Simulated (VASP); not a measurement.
# Gd2SO2 (P-3m1) in VASP: further runs

Gd2SO2 is run at these levels: PBEsol+U; tasks: single point.

Program: VASP 6.6.1. These are calculated values, not measurements. Logs are shortened: lines on timing, memory, paths and dates and some standing lists are left out, and cuts for length are marked.

**1. The cell of the first run**

The structure is trigonal, space group P-3m1 (No. 164). The conventional cell has a = 3.874 Å, b = 3.874 Å, c = 6.598 Å, α = 90.00°, β = 90.00°, γ = 120.00°. Within 3.1 Å of Gd (site symmetry 3m) lie 4 O at 2.31 Å and 3 S at 2.90 Å. Within 3.1 Å of O (site symmetry 3m) lie 4 Gd at 2.31 Å and 3 O at 2.82 Å. S (site symmetry -3m) has 6 Gd at 2.90 Å and 6 O at 3.31 Å and 6 S at 3.87 Å within 3.9 Å.

**2. Single point, PBEsol+U, collinear spin, ferromagnetic start**

Contents of INCAR:

```
SYSTEM = Gd2SO2
  ALGO = Normal
  EDIFF = 1E-6
  ENCUT = 520
  GGA = PS
  ISIF = 2
  ISMEAR = 0
  ISPIN = 2
  LASPH = .True.
  LCHARG = .False.
  LDAU = .True.
  LDAUJ = 0 0 0
  LDAUL = 3 -1 -1
  LDAUPRINT = 1
  LDAUTYPE = 2
  LDAUU = 5 0 0
  LMAXMIX = 6
  LORBIT = 11
  LREAL = .False.
  LWAVE = .False.
  MAGMOM = 4.92 4.92 -0.04 -0.04 -0.02
  NBANDS = 39
  NELM = 150
  PREC = Accurate
  SIGMA = 0.05
```

Contents of KPOINTS:

```
k-points
0
Gamma
  6 6 3
  0 0 0
```

Contents of POSCAR:

```
Gd2SO2
1.0
    3.8735225400      0.0000000000      0.0000000000
   -1.9367612700      3.3545689200      0.0000000000
    0.0000000000      0.0000000000      6.5975458700
Gd O S
2 2 1
Direct
    0.3333333333      0.6666666667      0.2800000000
    0.6666666667      0.3333333333      0.7200000000
    0.3333333333      0.6666666667      0.6300000000
    0.6666666667      0.3333333333      0.3700000000
    0.0000000000      0.0000000000      0.0000000000
```

Potentials or basis: VASP PAW PBE potentials, release 64 (Gd, O, S).

Command:

```sh
$ cat potpaw_PBE.64/Gd/POTCAR potpaw_PBE.64/O/POTCAR potpaw_PBE.64/S/POTCAR > POTCAR
$ mpirun -np 1 vasp_std > vasp.out
```

OUTCAR:

```text
SYSTEM = Gd2SO2
   EDIFF = 1E-6
   ENCUT = 520
   GGA = PS
   ISIF = 2
   ISMEAR = 0
   ISPIN = 2
   LASPH = .True.
   LORBIT = 11
   LREAL = .False.
   NELM = 150
   PREC = Accurate

 ion  position               nearest neighbor table
   1  0.333  0.667  0.280-   3 2.31   4 2.31   4 2.31   4 2.31   5 2.90   5 2.90   5 2.90
   2  0.667  0.333  0.720-   4 2.31   3 2.31   3 2.31   3 2.31   5 2.90   5 2.90   5 2.90
   3  0.333  0.667  0.630-   1 2.31   2 2.31   2 2.31   2 2.31
   4  0.667  0.333  0.370-   2 2.31   1 2.31   1 2.31   1 2.31
   5  0.000  0.000  0.000-   1 2.90   2 2.90   2 2.90   1 2.90   2 2.90   1 2.90

  LATTYP: Found a hexagonal cell.
 ALAT       =     3.8735225400
 C/A-ratio  =     1.7032418947

  Lattice vectors:

 A1 = (   3.8735225400,   0.0000000000,   0.0000000000)
 A2 = (  -1.9367612700,   3.3545689200,   0.0000000000)
 A3 = (   0.0000000000,   0.0000000000,   6.5975458700)

Analysis of symmetry for initial positions (statically):
=====================================================================
 Subroutine PRICEL returns:
 Original cell was already a primitive cell.

 Routine SETGRP: Setting up the symmetry group for a
 hexagonal supercell.

 Subroutine GETGRP returns: Found 12 space group operations
 (whereof 12 operations were pure point group operations)
 out of a pool of 24 trial point group operations.

The static configuration has the point symmetry D_3d.

Analysis of symmetry for dynamics (positions and initial velocities):
=====================================================================
 Subroutine PRICEL returns:
 Original cell was already a primitive cell.

 Routine SETGRP: Setting up the symmetry group for a
 hexagonal supercell.

 Subroutine GETGRP returns: Found 12 space group operations
 (whereof 12 operations were pure point group operations)
 out of a pool of 24 trial point group operations.

The dynamic configuration has the point symmetry D_3d.

Analysis of structural, dynamic, and magnetic symmetry:
=====================================================================
 Subroutine PRICEL returns:
 Original cell was already a primitive cell.

 Routine SETGRP: Setting up the symmetry group for a
 hexagonal supercell.

 Subroutine GETGRP returns: Found 12 space group operations
 (whereof 12 operations were pure point group operations)
 out of a pool of 24 trial point group operations.

The overall configuration has the point symmetry D_3d.

 Subroutine INISYM returns: Found 12 space group operations
 (whereof 12 operations are pure point group operations),
 and found     1 'primitive' translations

----------------------------------------------------------------------------------------

                                     Primitive cell

  volume of cell :      85.7285

  direct lattice vectors                    reciprocal lattice vectors
     3.873522540  0.000000000  0.000000000     0.258162948  0.149050448  0.000000000
    -1.936761270  3.354568920  0.000000000     0.000000000  0.298100896  0.000000000
     0.000000000  0.000000000  6.597545870     0.000000000  0.000000000  0.151571512

  length of vectors
     3.873522540  3.873522538  6.597545870     0.298100896  0.298100896  0.151571512

  position of ions in fractional coordinates (direct lattice)
     0.333333333  0.666666667  0.280000000
[... 157 lines left out ...]
  o =  0.9923  v =  0.0000  0.0000  0.0000 -0.0000 -0.0000 -0.0000 -1.0000  0.0000  0.0000  0.0000  0.0000  0.0000  0.0000  0.0000      0.0000  0.0000  0.0000  0.0000  0.0000  0.0000  0.0000  0.0000  0.0000  0.0000  0.0000  0.0000  0.0000  0.0000
  o =  0.9926  v = -0.0000 -0.0000  0.9113  0.0000  0.0000 -0.4118 -0.0000  0.0000  0.0000  0.0000  0.0000  0.0000  0.0000  0.0000      0.0000  0.0000  0.0000  0.0000  0.0000  0.0000  0.0000  0.0000  0.0000  0.0000  0.0000  0.0000  0.0000  0.0000
  o =  0.9926  v =  0.0000 -0.4118 -0.0000 -0.0000  0.9113  0.0000 -0.0000  0.0000  0.0000  0.0000  0.0000  0.0000  0.0000  0.0000      0.0000  0.0000  0.0000  0.0000  0.0000  0.0000  0.0000  0.0000  0.0000  0.0000  0.0000  0.0000  0.0000  0.0000
  o =  0.9958  v = -0.6060  0.0000  0.0000 -0.7955 -0.0000  0.0000  0.0000  0.0000  0.0000  0.0000  0.0000  0.0000  0.0000  0.0000      0.0000  0.0000  0.0000  0.0000  0.0000  0.0000  0.0000  0.0000  0.0000  0.0000  0.0000  0.0000  0.0000  0.0000

atom =   2  type =  1  l = 3

 onsite density matrix

spin component  1

  0.9933 -0.0000 -0.0000  0.0019 -0.0000 -0.0000 -0.0000
 -0.0000  0.9921 -0.0000 -0.0000 -0.0003 -0.0000  0.0000
 -0.0000 -0.0000  0.9925 -0.0000 -0.0000 -0.0003  0.0000
  0.0019 -0.0000 -0.0000  0.9943 -0.0000 -0.0000 -0.0000
 -0.0000 -0.0003 -0.0000 -0.0000  0.9925  0.0000 -0.0000
 -0.0000 -0.0000 -0.0003 -0.0000  0.0000  0.9921 -0.0000
 -0.0000  0.0000  0.0000 -0.0000 -0.0000 -0.0000  0.9923

spin component  2

  0.0114 -0.0000 -0.0000  0.0053  0.0000 -0.0000  0.0000
 -0.0000  0.0068 -0.0000 -0.0000 -0.0006 -0.0000  0.0000
 -0.0000 -0.0000  0.0071 -0.0000  0.0000 -0.0006 -0.0000
  0.0053 -0.0000 -0.0000  0.0121  0.0000 -0.0000  0.0000
  0.0000 -0.0006  0.0000  0.0000  0.0071 -0.0000 -0.0000
 -0.0000 -0.0000 -0.0006 -0.0000 -0.0000  0.0068  0.0000
  0.0000  0.0000 -0.0000  0.0000 -0.0000  0.0000  0.0058

 occupancies and eigenvectors

  o =  0.0058  v =  0.0000  0.0000  0.0000  0.0000  0.0000  0.0000  0.0000 -0.0000 -0.0000  0.0000  0.0000 -0.0000  0.0000 -1.0000      0.0000  0.0000  0.0000  0.0000  0.0000  0.0000  0.0000  0.0000  0.0000  0.0000  0.0000  0.0000  0.0000  0.0000
  o =  0.0064  v =  0.0000  0.0000  0.0000  0.0000  0.0000  0.0000  0.0000 -0.0000 -0.0000  0.6066  0.0000 -0.0000  0.7950  0.0000      0.0000  0.0000  0.0000  0.0000  0.0000  0.0000  0.0000  0.0000  0.0000  0.0000  0.0000  0.0000  0.0000  0.0000
  o =  0.0064  v =  0.0000  0.0000  0.0000  0.0000  0.0000  0.0000  0.0000  0.0000 -0.7950 -0.0000 -0.0000 -0.6066 -0.0000  0.0000      0.0000  0.0000  0.0000  0.0000  0.0000  0.0000  0.0000  0.0000  0.0000  0.0000  0.0000  0.0000  0.0000  0.0000
  o =  0.0064  v =  0.0000  0.0000  0.0000  0.0000  0.0000  0.0000  0.0000  0.7296  0.0000  0.0000 -0.6839  0.0000  0.0000 -0.0000      0.0000  0.0000  0.0000  0.0000  0.0000  0.0000  0.0000  0.0000  0.0000  0.0000  0.0000  0.0000  0.0000  0.0000
  o =  0.0076  v =  0.0000  0.0000  0.0000  0.0000  0.0000  0.0000  0.0000  0.0000 -0.0000 -0.7950 -0.0000  0.0000  0.6066 -0.0000      0.0000  0.0000  0.0000  0.0000  0.0000  0.0000  0.0000  0.0000  0.0000  0.0000  0.0000  0.0000  0.0000  0.0000
  o =  0.0076  v =  0.0000  0.0000  0.0000  0.0000  0.0000  0.0000  0.0000  0.0000  0.6066 -0.0000 -0.0000 -0.7950  0.0000  0.0000      0.0000  0.0000  0.0000  0.0000  0.0000  0.0000  0.0000  0.0000  0.0000  0.0000  0.0000  0.0000  0.0000  0.0000
  o =  0.0170  v =  0.0000  0.0000  0.0000  0.0000  0.0000  0.0000  0.0000 -0.6839  0.0000  0.0000 -0.7296 -0.0000  0.0000 -0.0000      0.0000  0.0000  0.0000  0.0000  0.0000  0.0000  0.0000  0.0000  0.0000  0.0000  0.0000  0.0000  0.0000  0.0000
  o =  0.9918  v =  0.7955 -0.0000 -0.0000 -0.6060 -0.0000 -0.0000  0.0000  0.0000  0.0000  0.0000  0.0000  0.0000  0.0000  0.0000      0.0000  0.0000  0.0000  0.0000  0.0000  0.0000  0.0000  0.0000  0.0000  0.0000  0.0000  0.0000  0.0000  0.0000
  o =  0.9919  v = -0.0000 -0.0000 -0.4118  0.0000 -0.0000 -0.9113 -0.0000  0.0000  0.0000  0.0000  0.0000  0.0000  0.0000  0.0000      0.0000  0.0000  0.0000  0.0000  0.0000  0.0000  0.0000  0.0000  0.0000  0.0000  0.0000  0.0000  0.0000  0.0000
  o =  0.9919  v = -0.0000  0.9113 -0.0000  0.0000  0.4118 -0.0000  0.0000  0.0000  0.0000  0.0000  0.0000  0.0000  0.0000  0.0000      0.0000  0.0000  0.0000  0.0000  0.0000  0.0000  0.0000  0.0000  0.0000  0.0000  0.0000  0.0000  0.0000  0.0000
  o =  0.9923  v = -0.0000 -0.0000 -0.0000  0.0000  0.0000  0.0000  1.0000  0.0000  0.0000  0.0000  0.0000  0.0000  0.0000  0.0000      0.0000  0.0000  0.0000  0.0000  0.0000  0.0000  0.0000  0.0000  0.0000  0.0000  0.0000  0.0000  0.0000  0.0000
  o =  0.9926  v =  0.0000  0.0000 -0.9113 -0.0000 -0.0000  0.4118 -0.0000  0.0000  0.0000  0.0000  0.0000  0.0000  0.0000  0.0000      0.0000  0.0000  0.0000  0.0000  0.0000  0.0000  0.0000  0.0000  0.0000  0.0000  0.0000  0.0000  0.0000  0.0000
  o =  0.9926  v =  0.0000  0.4118  0.0000 -0.0000 -0.9113 -0.0000  0.0000  0.0000  0.0000  0.0000  0.0000  0.0000  0.0000  0.0000      0.0000  0.0000  0.0000  0.0000  0.0000  0.0000  0.0000  0.0000  0.0000  0.0000  0.0000  0.0000  0.0000  0.0000
  o =  0.9958  v = -0.6060  0.0000  0.0000 -0.7955 -0.0000  0.0000  0.0000  0.0000  0.0000  0.0000  0.0000  0.0000  0.0000  0.0000      0.0000  0.0000  0.0000  0.0000  0.0000  0.0000  0.0000  0.0000  0.0000  0.0000  0.0000  0.0000  0.0000  0.0000

 number of electron      53.9999984 magnetization      13.9999523

 Free energy of the ion-electron system (eV)
  ---------------------------------------------------
  ext. energy  EPLUGINS =         0.00000000
  ---------------------------------------------------
  free energy    TOTEN  =       -54.27266628 eV

  energy without entropy =      -54.27266628  energy(sigma->0) =      -54.27266628

 E-fermi :   2.9905     XC(G=0): -10.9322

 val. band max:        2.7573029125   @ k =   0.0000   0.0000   0.3333
 cond. band min:       5.5146421291   @ k =   0.3333   0.3333   0.0000
 fundamental gap:      2.7573392165
 Fermi energy:         2.9904684532

 spin component 1

 k-point     1 :       0.0000    0.0000    0.0000
  band No.  band energies     occupation
      1     -40.4943      1.00000
      2     -40.4561      1.00000
      3     -18.5444      1.00000
      4     -17.8098      1.00000
      5     -17.8098      1.00000
      6     -17.7296      1.00000
[... 703 lines left out ...]
     38       8.3663      0.00000
     39       9.1632      0.00000
 Fermi energy:         2.9904684532

 spin component 2

 k-point     1 :       0.0000    0.0000    0.0000
  band No.  band energies     occupation
      1     -37.3886      1.00000
      2     -37.3357      1.00000
      3     -16.8595      1.00000
      4     -15.6283      1.00000
      5     -15.6283      1.00000
      6     -15.5412      1.00000
[... 703 lines left out ...]
     38       9.1761      0.00000
     39      10.0547      0.00000

------------------------ aborting loop because EDIFF is reached ----------------------------------------

  FORCE on cell =-STRESS in cart. coord.  units (eV):
  Direction    XX          YY          ZZ          XY          YZ          ZX
  --------------------------------------------------------------------------------------
  -------------------------------------------------------------------------------------
  Total       -1.6565935     -1.6565935     -0.7624920      0.0000000      0.0000000      0.0000000
  in kB      -30.9600251    -30.9600251    -14.2501894      0.0000000      0.0000000      0.0000000
  external PRESSURE =     -25.3900799 kB  Pullay stress =       0.0000000 kB

 VOLUME and BASIS-vectors are now :
 -----------------------------------------------------------------------------
  energy-cutoff  :      520.00
  volume of cell :       85.73
      direct lattice vectors                 reciprocal lattice vectors
     3.873522540  0.000000000  0.000000000     0.258162948  0.149050448  0.000000000
    -1.936761270  3.354568920  0.000000000     0.000000000  0.298100896  0.000000000
     0.000000000  0.000000000  6.597545870     0.000000000  0.000000000  0.151571512

 POSITION                                       TOTAL-FORCE (eV/Angst)
 -----------------------------------------------------------------------------------
     -0.00000      2.23638      1.84731        -0.000000     -0.000000      0.185319
      1.93676      1.11819      4.75023         0.000000      0.000000     -0.185319
     -0.00000      2.23638      4.15645        -0.000000     -0.000000      0.015680
      1.93676      1.11819      2.44109         0.000000      0.000000     -0.015680
      0.00000      0.00000      0.00000         0.000000      0.000000     -0.000000
 -----------------------------------------------------------------------------------
    total drift:                               -0.000000      0.000000     -0.000000

  FREE ENERGIE OF THE ION-ELECTRON SYSTEM (eV)
  ---------------------------------------------------
  free  energy   TOTEN  =       -54.2726662802 eV

  energy  without entropy=      -54.2726662802  energy(sigma->0) =      -54.27266628

 total charge

# of ion       s       p       d       f       tot
--------------------------------------------------
    1        2.026   5.636   0.483   6.998  15.143
    2        2.026   5.636   0.483   6.998  15.143
    3        1.556   3.457   0.000   0.000   5.013
    4        1.556   3.457   0.000   0.000   5.013
    5        1.309   2.467   0.000   0.000   3.776
--------------------------------------------------
tot          8.472  20.652   0.967  13.996  44.087

 magnetization (x)

# of ion       s       p       d       f       tot
--------------------------------------------------
    1       -0.005  -0.078   0.041   6.887   6.845
    2       -0.005  -0.078   0.041   6.887   6.845
    3       -0.003  -0.031   0.000   0.000  -0.034
    4       -0.003  -0.031   0.000   0.000  -0.034
    5       -0.003  -0.024   0.000   0.000  -0.027
--------------------------------------------------
tot         -0.019  -0.242   0.083  13.774  13.596
```

Wall time 2.4 min (1 thread of Intel Xeon 6975P-C (Granite Rapids), shared host); peak memory 0.29 GiB.

What came out:

```yaml
Free_energy: -54.2727 eV
Pressure: -2.5 GPa
Largest_force: 0.185 eV/Å
Band_gap_on_the_k_mesh: 2.76 eV (least direct gap 3.10 eV)
Net_moment: 14.00 μB per cell
Site_moments: Gd +6.84; O -0.03; S -0.03 μB
Valence_electrons_inside_the_program's_atomic_spheres: Gd 15.14; O 5.01; S 3.78
```

Forces on the atoms (eV/Å):
```
Gd   0.000  0.000  0.185
Gd   0.000  0.000 -0.185
O    0.000  0.000  0.016
O    0.000  0.000 -0.016
S    0.000  0.000  0.000
```

Levels at points of the mesh, in eV from the valence-band top:
Spin up:
```
           k point  band 31  band 32  band 33  band 34  band 35  band 36  band 37  band 38
(0.00, 0.00, 0.00)    -2.80    -0.20    -0.08    -0.08     3.12     4.00     4.00     4.56
(0.50, 0.00, 0.00)    -1.52    -1.35    -0.93    -0.88     3.18     5.05     5.53     5.54
```
Spin down:
| k point | band 16 | band 17 | band 18 | band 19 | band 20 | band 21 | band 22 | band 23 | band 24 | band 25 |
| --- | --- | --- | --- | --- | --- | --- | --- | --- | --- | --- |
| (0.00, 0.00, 0.00) | -2.82 | -2.82 | -0.35 | -0.21 | -0.21 | 3.03 | 4.43 | 4.43 | 4.52 | 4.85 |
| (0.50, 0.00, 0.00) | -2.13 | -1.64 | -1.47 | -0.99 | -0.93 | 3.29 | 4.40 | 4.83 | 4.89 | 4.90 |

Eigenvalues of the final occupation matrices:
```csv
site,spin,trace,eigenvalues
site 1 f,1,6.95,0.99 0.99 0.99 0.99 0.99 0.99 1.00
site 1 f,2,0.06,0.01 0.01 0.01 0.01 0.01 0.01 0.02
site 2 f,1,6.95,0.99 0.99 0.99 0.99 0.99 0.99 1.00
site 2 f,2,0.06,0.01 0.01 0.01 0.01 0.01 0.01 0.02
```

Caveat: the PAW data sets were made with another functional, which shifts forces and pressure a little; spin-orbit coupling is left out, which moves the levels of the heavy elements; an odd mesh through Γ misses points on the zone boundary, where band edges can lie.

**3. Single point, PBEsol+U, collinear spin, antiferromagnetic start**

Contents of INCAR:

```
PREC = Accurate
ENCUT = 520
EDIFF = 1E-6
ISMEAR = 0
SIGMA = 0.05
LREAL = F
LASPH = T
NELM = 150
ALGO = Normal
ISIF = 2
LWAVE = F
LCHARG = F
ISPIN = 2
MAGMOM = 6.85 -6.85 0.02 -0.02 0
LORBIT = 11
LMAXMIX = 6
LDAU = T
LDAUTYPE = 2
LDAUL = 3 -1 -1
LDAUU = 5 0 0
LDAUJ = 0 0 0
LDAUPRINT = 1
GGA = PS
NBANDS = 39
```

Contents of KPOINTS:

```
Automatic mesh
0
Gamma
  6 6 3
```

POSCAR is that of step 2.

Potentials or basis: VASP PAW PBE potentials, release 64 (Gd, O, S).

Command:

```sh
$ cat potpaw_PBE.64/Gd/POTCAR potpaw_PBE.64/O/POTCAR potpaw_PBE.64/S/POTCAR > POTCAR
$ mpirun -np 1 vasp_std > vasp.out
```

Run time: 3.4 min. Hardware: 1 thread of Intel Xeon 6975P-C (Granite Rapids), shared host; peak memory 0.31 GiB.

Results (log left out):

| Quantity | Value |
| --- | --- |
| Free energy | -54.2781 eV |
| Pressure | -2.6 GPa |
| Largest force | 0.188 eV/Å |
| Band gap on the k mesh | 3.01 eV (least direct gap 3.22 eV) |
| Net moment | 0.00 μB per cell |
| Site moments | Gd +6.85, -6.85; O +0.02, -0.02; S +0.00 μB |
| Valence electrons inside the program's atomic spheres | Gd 15.14; O 5.01; S 3.77 |

Forces in eV/Å, atoms in the order of the input:
```
Gd   0.000  0.000  0.188
Gd   0.000  0.000 -0.188
O    0.000  0.000  0.015
O    0.000  0.000 -0.015
S    0.000  0.000  0.000
```

Stress tensor (GPa, compression positive):
```
-3.17  0.00  0.00
 0.00 -3.17  0.00
 0.00  0.00 -1.54
```

Levels at points of the mesh, in eV from the valence-band top:
Spin up:
| k point | band 25 | band 26 | band 27 | band 28 | band 29 | band 30 |
| --- | --- | --- | --- | --- | --- | --- |
| (0.00, 0.00, 0.00) | -0.20 | -0.07 | -0.07 | 3.15 | 4.30 | 4.30 |
| (0.50, 0.00, 0.00) | -1.33 | -0.85 | -0.85 | 3.32 | 4.63 | 4.99 |
Spin down:
| k point | band 23 | band 24 | band 25 | band 26 | band 27 | band 28 | band 29 | band 30 | band 31 | band 32 |
| --- | --- | --- | --- | --- | --- | --- | --- | --- | --- | --- |
| (0.00, 0.00, 0.00) | -2.74 | -2.74 | -0.20 | -0.07 | -0.07 | 3.15 | 4.30 | 4.30 | 4.65 | 5.05 |
| (0.50, 0.00, 0.00) | -2.07 | -1.51 | -1.33 | -0.85 | -0.85 | 3.32 | 4.63 | 4.99 | 5.02 | 5.05 |

Eigenvalues of the final occupation matrices:
| site | spin | trace | eigenvalues |
| --- | --- | --- | --- |
| site 1 f | 1 | 6.95 | 0.99 0.99 0.99 0.99 0.99 0.99 1.00 |
| site 1 f | 2 | 0.06 | 0.01 0.01 0.01 0.01 0.01 0.01 0.02 |
| site 2 f | 1 | 0.06 | 0.01 0.01 0.01 0.01 0.01 0.01 0.02 |
| site 2 f | 2 | 6.95 | 0.99 0.99 0.99 0.99 0.99 0.99 1.00 |

Caveat: the PAW data sets were made with another functional, which shifts forces and pressure a little; spin-orbit coupling is left out, which moves the levels of the heavy elements; an odd mesh through Γ misses points on the zone boundary, where band edges can lie. The state reached can hang on the start; a lower one may exist.
